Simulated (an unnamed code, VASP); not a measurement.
# TaN in two plane-wave programs, part 2 of 2

Aim: how closely do two programs agree when they are given the same cell, functional and k mesh? The structure shown is the end of the unnamed-code relaxation below.

VASP 6.6.1 and the unnamed code.

So far. Step 3 (VASP: single point, PBEsol, pair 1): The run ends at a pressure of 0.96 GPa.

### 7. VASP: single point, PBEsol, pair 2

Level of this step: PBEsol; plane waves and PAW (Ta_pv, N) (VASP).

The same cell, functional, mesh and smearing now go to VASP, with its own data sets.

Contents of INCAR:

```
SYSTEM = TaN
PREC = Accurate
ENCUT = 600
EDIFF = 1E-06
NELM = 120
ISMEAR = -1
SIGMA = 0.05
LREAL = .FALSE.
ALGO = Normal
GGA = PS
NBANDS = 30
LASPH = .TRUE.
LORBIT = 11
LWAVE = .FALSE.
LCHARG = .FALSE.
ISIF = 2
GGA_COMPAT = .FALSE.
KPAR = 2
```

Contents of POSCAR:

```
TaN
1.0
    3.0313399200      0.0000000000      0.0000000000
   -1.5156699600      2.6252173782      0.0000000000
    0.0000000000      0.0000000000      7.8032392408
Ta N
3 3
Direct
    1.0000000000      0.0000000000      0.0000000000
    0.3333333333      0.6666666667      0.3333333333
    0.6666666667      0.3333333333      0.6666666667
    1.0000000000      0.0000000000      0.5000000000
    0.3333333333      0.6666666667      0.8333333333
    0.6666666667      0.3333333333      0.1666666667
```

Contents of KPOINTS:

```
Automatic mesh
0
Gamma
16 16 6
0 0 0
```

PAW data sets: Ta_pv and N (PBE family, release 64).

Run with:

```bash
$ mpirun -np 2 vasp_std
```

Numbers of over 12 decimals in the logs are rounded to 6 here.

What it wrote:

```text
[banner, memory and clock lines left out]
running    2 mpi-ranks, on    1 nodes
[...]
[... a notice as in an earlier step ...]

 LDA part: xc-table for (Slater+PW92), standard interpolation
 POSCAR, INCAR and KPOINTS ok, starting setup
[...]
entering main loop
       N       E                     dE             d eps       ncg     rms          rms(c)
DAV:   1     0.482770064404E+03    0.48277E+03   -0.28868E+04  9720   0.190E+03
DAV:   2    -0.445354174799E+02   -0.52731E+03   -0.50945E+03 11036   0.526E+02
DAV:   3    -0.771520784652E+02   -0.32617E+02   -0.31795E+02 12138   0.123E+02
DAV:   4    -0.779526383311E+02   -0.80056E+00   -0.78014E+00 12630   0.169E+01
[...]
DAV:  11    -0.696003206984E+02    0.27406E-03   -0.94059E-04 12186   0.174E-01    0.271E-02
DAV:  12    -0.696003174193E+02    0.32791E-05   -0.12765E-04 14042   0.621E-02    0.575E-03
DAV:  13    -0.696003168159E+02    0.60339E-06   -0.49880E-06 10662   0.127E-02
   1 F= -.69600317E+02 E0= -.69590735E+02  d E =-.191633E-01
```

OUTCAR, selected parts (step 7):

```text
  Total        2.8840289      2.8840289      0.4920452      0.0000000      0.0000000     -0.0000000
  in kB       74.4106947     74.4106947     12.6952348      0.0000000      0.0000000     -0.0000000
  external PRESSURE =      53.8388748 kB  Pullay stress =       0.0000000 kB

 POSITION                                       TOTAL-FORCE (eV/Angst)
 -----------------------------------------------------------------------------------
      0.00000      0.00000      0.00000         0.000000     -0.000000      0.000000
     -0.00000      1.75014      2.60108         0.000000     -0.000000      0.000000
      1.51567      0.87507      5.20216         0.000000     -0.000000      0.000000
      0.00000      0.00000      3.90162        -0.000000     -0.000000      0.000000
     -0.00000      1.75014      6.50270        -0.000000     -0.000000      0.000000
      1.51567      0.87507      1.30054        -0.000000      0.000000     -0.000000
 -----------------------------------------------------------------------------------
    total drift:                               -0.000000      0.000000     -0.000000

  FREE ENERGIE OF THE ION-ELECTRON SYSTEM (eV)
  ---------------------------------------------------
  free  energy   TOTEN  =       -69.6003168159 eV

  energy  without entropy=      -69.5811535163  energy(sigma->0) =      -69.59073517

[... 1 part as in an earlier step ...]

[... 2 further parts left out ...]
[key lines of the parts left out:]
E-fermi :   9.6468
```

The run ends at a pressure of 5.38 GPa.

### 8. Side by side

What differs besides the data sets and the points named for the pairs above, as far as they apply: the data sets hold 54 valence electrons in the unnamed code (on its PAW soft_1 files) and 48 in VASP. Total energies have different zeros and are not compared.

The two programs side by side:

| quantity | unnamed code | VASP | difference |
| --- | --- | --- | --- |
| pressure (GPa) | 4.16 | 5.38 | -1.22 |

### 9. The unnamed code: relaxation, PBEsol

This run makes the geometry at which the two programs are then compared. The cell compared in this pair holds 62.46 Å³, against 62.10 Å³ for the pair before.

The structure compared here is the end of the unnamed-code relaxation.

Contents of input.yaml:

```yaml
crystal:
  lattice:
    - [3.06227196, 0.0, 0.0]
    - [-1.53113598, 2.6520053107, 0.0]
    - [0.0, 0.0, 7.622232632]
  atoms:
    - { symbol: Ta, position: [0.0, 0.0, 0.0] }
    - { symbol: Ta, position: [0.3333333, 0.6666667, 0.3333333] }
    - { symbol: Ta, position: [0.6666667, 0.3333333, 0.6666667] }
    - { symbol: "N", position: [0.0, 0.0, 0.5] }
    - { symbol: "N", position: [0.3333333, 0.6666667, 0.8333333] }
    - { symbol: "N", position: [0.6666667, 0.3333333, 0.1666667] }
kpoints:
  mp_grid: { grid: [16, 16, 6] }
scf:
  occupations: { method: fermi_dirac, width: 0.05 }
hamiltonian:
  xc: pbesol
  pseudopotentials: { kind: paw, paw: { folder: soft_1 }, xc_functional: pbe }
basis:
  ecutwfc: 600
output:
  forces: true
  stress: true
relax:
  f_tol: 0.005
  max_steps: 70
  cell: { stress_tol: 0.02, p_target: 0, fix: [a, b, alpha, beta, gamma] }
```

Run with:

```bash
$ dft run input.yaml --threads 4 --pin off --max-ram 10240MiB --backend cpu --events-out ev --progress --plain --runs-dir out
```

What it wrote:

```text
[...]
Crystal: 6 atoms, lattice volume = 61.901 Å³
Basis set: ecut = 600 eV, 2047 PW (Γ), exchange–correlation on 50×50×128 points (8 copies of the dense FFT grid, shifted against one another)
Bands: 33, of which v1, the nominal top of the filled ones, is band 27 counted from 1 (26 counted from 0)
Symmetry: 36 space group operations
[...]
k-points: 162 of 1536
[...]
cell:  # Å, volume = 62.4553 Å³
    - [3.062272, 0, 0]
    - [-1.531136, 2.652005, 0]
    - [0, 0, 7.690441]
  atoms:
    - { symbol: Ta, position: [0, 0, 0] }
    - { symbol: Ta, position: [0.333333, 0.666667, 0.333333] }
    - { symbol: Ta, position: [0.666667, 0.333333, 0.666667] }
    - { symbol: N, position: [0, 0, 0.500000] }
    - { symbol: N, position: [0.333333, 0.666667, 0.833333] }
    - { symbol: N, position: [0.666667, 0.333333, 0.166667] }
[key lines of the parts left out:]
SCF converged after 4 iterations
Free energy (F): -30563.960182 eV
Fermi energy:    21.900173 eV
P = ⅓ Tr σ = 1.9401 GPa (19.401 kbar)
```

Elapsed: 9.4 s, on 4 threads of AMD EPYC 9B45 (Zen 5), shared host; peak memory 0.78 GiB.

### 10. VASP: single point, PBEsol, pair 3

The same cell, functional, mesh and smearing now go to VASP, with its own data sets.

INCAR is that of step 7.

Contents of POSCAR:

```
TaN
1.0
    3.0622719600      0.0000000000      0.0000000000
   -1.5311359800      2.6520053107      0.0000000000
    0.0000000000      0.0000000000      7.6904412046
Ta N
3 3
Direct
    1.0000000000      0.0000000000      1.0000000000
    0.3333333333      0.6666666667      0.3333333333
    0.6666666667      0.3333333333      0.6666666667
    1.0000000000      0.0000000000      0.5000000000
    0.3333333333      0.6666666667      0.8333333333
    0.6666666667      0.3333333333      0.1666666667
```

KPOINTS is that of step 7.

Run with:

```bash
$ mpirun -np 2 vasp_std
```

What it wrote:

```text
[... set-up lines as in an earlier step ...]
 entering main loop
       N       E                     dE             d eps       ncg     rms          rms(c)
DAV:   1     0.479103393298E+03    0.47910E+03   -0.28797E+04  9720   0.189E+03
DAV:   2    -0.453194098818E+02   -0.52442E+03   -0.50768E+03 11158   0.524E+02
DAV:   3    -0.771881255501E+02   -0.31869E+02   -0.31021E+02 12060   0.121E+02
DAV:   4    -0.779924186811E+02   -0.80429E+00   -0.77971E+00 12688   0.170E+01
[...]
DAV:  11    -0.696401984961E+02    0.24525E-03   -0.82115E-04 12238   0.164E-01    0.276E-02
DAV:  12    -0.696401941772E+02    0.43190E-05   -0.13482E-04 13870   0.627E-02    0.687E-03
DAV:  13    -0.696401933393E+02    0.83782E-06   -0.70463E-06 11164   0.149E-02
   1 F= -.69640193E+02 E0= -.69631005E+02  d E =-.183776E-01
```

Parts of OUTCAR (step 10):

```text
  Total        1.5905586      1.5905586      0.4732500      0.0000000     -0.0000000      0.0000000
  in kB       40.8028839     40.8028839     12.1403666      0.0000000     -0.0000000      0.0000000
  external PRESSURE =      31.2487115 kB  Pullay stress =       0.0000000 kB

 POSITION                                       TOTAL-FORCE (eV/Angst)
 -----------------------------------------------------------------------------------
      0.00000      0.00000      0.00000        -0.000000     -0.000000     -0.000000
     -0.00000      1.76800      2.56348         0.000000     -0.000000     -0.000000
      1.53114      0.88400      5.12696        -0.000000     -0.000000      0.000000
      0.00000      0.00000      3.84522         0.000000     -0.000000     -0.000000
     -0.00000      1.76800      6.40870         0.000000     -0.000000     -0.000000
      1.53114      0.88400      1.28174        -0.000000      0.000000      0.000000
 -----------------------------------------------------------------------------------
    total drift:                               -0.000000      0.000000     -0.000000

  FREE ENERGIE OF THE ION-ELECTRON SYSTEM (eV)
  ---------------------------------------------------
  free  energy   TOTEN  =       -69.6401933393 eV

  energy  without entropy=      -69.6218157837  energy(sigma->0) =      -69.63100456

[... 1 part as in an earlier step ...]

[... 2 further parts left out ...]
[key lines of the parts left out:]
E-fermi :   9.6054
```

The run ends at a pressure of 3.12 GPa.

### 11. Side by side

What differs besides the data sets and the points named for the pairs above, as far as they apply: the data sets hold 54 valence electrons in the unnamed code (on its PAW soft_1 files) and 48 in VASP. Total energies have different zeros and are not compared.

Compared:

| quantity | unnamed code | VASP | difference |
| --- | --- | --- | --- |
| pressure (GPa) | 1.94 | 3.12 | -1.18 |

### 12. Summary of results

```
difference in pressure (single point, PBEsol, pair 1) : -1.1 GPa
difference in pressure (single point, PBEsol, pair 2) : -1.2 GPa
difference in pressure (single point, PBEsol, pair 3) : -1.2 GPa
```

What this shows: The difference in pressure is -1.2 GPa (single point, PBEsol, pair 2), beyond the 1 GPa picked in this series as the mark of a large difference. The data sets hold unlike numbers of valence electrons (54 in the unnamed code and 48 in VASP), so part of the differences may come from the potentials. Single point, PBEsol, pair 1, VASP with the data sets Ta_sv_GW and N: the difference in pressure goes from -1.1 to -0.33 GPa. What causes the difference of the single point, PBEsol, pair 2 pair stays open here. What causes the difference of the single point, PBEsol, pair 3 pair stays open here. 1 further pair of this series is not shown here. Such differences can come from data sets, numerical settings and the points named under the comparisons, not from the functional's error against experiment.

[Lines on the potential files, build, host, timing and source positions are cut from VASP's logs without a mark.]

[Logs are printed without paths, hosts, clocks, repeated set-up lines and the standing remarks that a program may print on its own settings, such as how far it seeks lower states.]

[Hosts, paths, dates, database ids (printed as entryN), source tags and the programs' standing remarks are cut or masked in the printed files.]

[VASP runs that did not converge can be left out without a line of their own.]
